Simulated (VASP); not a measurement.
# Si (Fd-3m) in VASP: a series of runs, part 2 of 2

VASP 6.6.1.

### 4 Single point, PBE

The input, INCAR:

```
SYSTEM = Si
PREC     = Accurate       ! precision mode
ENCUT    = 520            ! plane-wave cutoff, eV
EDIFF    = 1E-7           ! SCF threshold, eV
ISMEAR   = 1              ! smearing method
SIGMA    = 0.6            ! smearing width, eV
LREAL    = .False.        ! projectors in reciprocal space
LASPH    = .True.         ! aspherical terms in the spheres
NELM     = 100            ! most SCF steps
ALGO     = Normal         ! electronic algorithm
ISIF     = 2              ! what is computed and relaxed
LWAVE    = .False.        ! write WAVECAR
LCHARG   = .True.         ! write CHGCAR
GGA      = PE             ! functional
LELF     = .True.         ! ELF
LVHAR    = .True.       
NBANDS   = 11             ! bands
```

The input, KPOINTS:

```
regular mesh
0
Gamma
  10 10 10
  0 0 0
```

The input, POSCAR:

```
Si
1.0
    0.0000000000      2.7354874751      2.7354874751
    2.7354874751      0.0000000000      2.7354874751
    2.7354874751      2.7354874751      0.0000000000
Si
2
Direct
    0.5000000000      0.5000000000      0.5000000000
    0.7500000000      0.7500000000      0.7500000000
```

Potentials or basis: VASP PAW PBE potentials, release 64 (Si).

Command:

```console
$ cat potpaw_PBE.64/Si/POTCAR > POTCAR
$ mpirun -np 1 vasp_std > vasp.out
```

OUTCAR:

```text
SYSTEM = Si
   PREC = Accurate
   ENCUT = 520
   EDIFF = 1E-7
   ISMEAR = 1
   LREAL = .False.
   LASPH = .True.
   NELM = 100
   ISIF = 2
   GGA = PE

 ion  position               nearest neighbor table
   1  0.500  0.500  0.500-   2 2.37   2 2.37   2 2.37   2 2.37
   2  0.750  0.750  0.750-   1 2.37   1 2.37   1 2.37   1 2.37

  LATTYP: Found a face centered cubic cell.
 ALAT       =     5.4709749502

  Lattice vectors:

 A1 = (   0.0000000000,   2.7354874751,   2.7354874751)
 A2 = (   2.7354874751,   0.0000000000,   2.7354874751)
 A3 = (   2.7354874751,   2.7354874751,   0.0000000000)

Analysis of symmetry for initial positions (statically):
=====================================================================
 Subroutine PRICEL returns:
 Original cell was already a primitive cell.

 Routine SETGRP: Setting up the symmetry group for a
 face centered cubic supercell.

 Subroutine GETGRP returns: Found 48 space group operations
 (whereof 24 operations were pure point group operations)
 out of a pool of 48 trial point group operations.

The static configuration has the point symmetry T_d .
 The point group associated with its full space group is O_h .
[... 174 lines left out ...]
      3       5.6061      1.79923
      4       5.6061      1.79923
      5       8.1615     -0.00000
      6       8.1615     -0.00000
      7       8.1615     -0.00000
      8       8.7261     -0.00000
      9      13.3135     -0.00000
     10      13.3135     -0.00000
     11      13.4790     -0.00000
[... 309 lines left out ...]
 k-point    24 :       0.4000    0.3000    0.0000
  band No.  band energies     occupation
      1      -4.0803      2.00000
      2       0.2147      2.00000
      3       2.8156      2.00000
      4       3.2246      2.00000
      5       6.6837     -0.07085
      6       7.8721     -0.00005
      7      12.4550     -0.00000
      8      12.5968     -0.00000
      9      16.0106     -0.00000
     10      16.1338     -0.00000
     11      17.6187     -0.00000

 [... further k-points ...]

------------------------ aborting loop because EDIFF is reached ----------------------------------------

  FORCE on cell =-STRESS in cart. coord.  units (eV):
  Direction    XX          YY          ZZ          XY          YZ          ZX
  --------------------------------------------------------------------------------------
  -------------------------------------------------------------------------------------
  Total       -0.0293306     -0.0293306     -0.0293306      0.0000000      0.0000000     -0.0000000
  in kB       -1.1478823     -1.1478823     -1.1478823      0.0000000      0.0000000     -0.0000000
  external PRESSURE =      -1.1478823 kB  Pullay stress =       0.0000000 kB

 VOLUME and BASIS-vectors are now :
 -----------------------------------------------------------------------------
  energy-cutoff  :      520.00
  volume of cell :       40.94
      direct lattice vectors                 reciprocal lattice vectors
     0.000000000  2.735487475  2.735487475    -0.182782778  0.182782778  0.182782778
     2.735487475  0.000000000  2.735487475     0.182782778 -0.182782778  0.182782778
     2.735487475  2.735487475  0.000000000     0.182782778  0.182782778 -0.182782778

 POSITION                                       TOTAL-FORCE (eV/Angst)
 -----------------------------------------------------------------------------------
      2.73549      2.73549      2.73549         0.000000     -0.000000      0.000000
      4.10323      4.10323      4.10323        -0.000000      0.000000     -0.000000
 -----------------------------------------------------------------------------------
    total drift:                                0.000000     -0.000000     -0.000000

  FREE ENERGIE OF THE ION-ELECTRON SYSTEM (eV)
  ---------------------------------------------------
  free  energy   TOTEN  =       -10.8442935808 eV

  energy  without entropy=      -10.8603414683  energy(sigma->0) =      -10.84964288
```

Run time: 31 s. Hardware: 1 thread of AMD EPYC 7R13, shared host; peak memory 0.13 GiB.

What came out:

```yaml
Free_energy: -10.8443 eV
Pressure: -0.1 GPa
Band_gap_on_the_k_mesh: 0.62 eV, indirect (least direct gap 2.56 eV)
```

Levels at points of the mesh, in eV from the valence-band top:
```
           k point  band 1  band 2  band 3  band 4  band 5  band 6  band 7  band 8
(0.00, 0.00, 0.00)  -11.81    0.00    0.00    0.00    2.56    2.56    2.56    3.12
(0.50, 0.00, 0.00)   -9.53   -6.86   -1.18   -1.18    1.46    3.35    3.35    7.70
(0.50, 0.50, 0.00)   -7.74   -7.74   -2.79   -2.79    0.75    0.75    9.93    9.93
```

### 5 Single point, PBE

The input, INCAR:

```
PREC = Accurate ; ENCUT = 520
EDIFF = 1E-6 ; ISMEAR = 1
SIGMA = 1.0 ; LREAL = F
LASPH = T ; NELM = 60
ALGO = Normal ; ISIF = 2
LWAVE = F ; LCHARG = F
GGA = PE ; NBANDS = 11
```

The input, KPOINTS:

```
Automatic mesh
0
Gamma
  10 10 10
```

POSCAR is that of step 4.

Command:

```console
$ cat potpaw_PBE.64/Si/POTCAR > POTCAR
$ mpirun -np 1 vasp_std > vasp.out
```

Wall time 26 s (1 thread of AMD EPYC 7R13, shared host); peak memory 0.13 GiB.

Results (log left out):

```
Free energy            : -10.8205 eV
Pressure               : -0.3 GPa
Band gap on the k mesh : 0.62 eV, indirect (least direct gap 2.56 eV)
```

Levels at points of the mesh, in eV from the valence-band top:
| k point | band 2 | band 3 | band 4 | band 5 | band 6 | band 7 |
| --- | --- | --- | --- | --- | --- | --- |
| (0.00, 0.00, 0.00) | 0.00 | 0.00 | 0.00 | 2.55 | 2.55 | 2.55 |
| (0.50, 0.00, 0.00) | -6.86 | -1.18 | -1.18 | 1.46 | 3.35 | 3.35 |
| (0.50, 0.50, 0.00) | -7.74 | -2.79 | -2.79 | 0.75 | 0.75 | 9.93 |

A k mesh can miss the band edges. PBE gaps usually lie below the measured ones, often by a third to a half.

### 6 Single point, PBE

The input, INCAR:

```
SYSTEM = Si
ALGO = Normal
EDIFF = 1E-6
ENCUT = 520
GGA = PE
ISIF = 2
ISMEAR = -1
LASPH = .True.
LCHARG = .False.
LREAL = .False.
LWAVE = .False.
NBANDS = 11
NELM = 100
PREC = Accurate
SIGMA = 0.05
```

The input, KPOINTS:

```
k-points
0
Gamma
  11 11 11
  0 0 0
```

POSCAR is that of step 5.

Potentials or basis: VASP PAW PBE potentials, release 64 (Si).

Command:

```console
$ cat potpaw_PBE.64/Si/POTCAR > POTCAR
$ mpirun -np 1 vasp_std > vasp.out
```

Wall time 31 s (1 thread of AMD EPYC 7R13, shared host); peak memory 0.14 GiB.

It converged, with:

| Property | Result |
| --- | --- |
| Free energy | -10.8496 eV |
| Pressure | -0.1 GPa |
| Band gap on the k mesh | 0.64 eV, indirect (least direct gap 2.56 eV) |

Levels at points of the mesh, in eV from the valence-band top:
```
           k point  band 2  band 3  band 4  band 5  band 6  band 7
(0.00, 0.00, 0.00)    0.00    0.00    0.00    2.56    2.56    2.56
```

A k mesh can miss the band edges. As with any semilocal functional, this PBE gap is likely too small.

### 7 Summary

```tsv
k mesh	smearing	gap on the mesh (eV)	pressure (GPa)
10 × 10 × 10	methfessel-paxton 0.2 eV	0.62	-0.1
10 × 10 × 10	methfessel-paxton 0.3 eV	0.62	-0.1
10 × 10 × 10	methfessel-paxton 0.6 eV	0.62	-0.1
10 × 10 × 10	methfessel-paxton 1 eV	0.62	-0.3
11 × 11 × 11	fermi-dirac 0.05 eV	0.64	-0.1
```

Alike in all rows: task single point; level PBE; potentials or basis VASP PAW PBE potentials, release 64 (Si); no spin polarisation; cell as given; cutoff (eV) 520.

On the cell as given the gap runs from 0.62 eV (PBE) to 0.64 eV (PBE); the meshes differ, which moves gaps too.

Absolute energies hang on the potentials; compare differences alone.
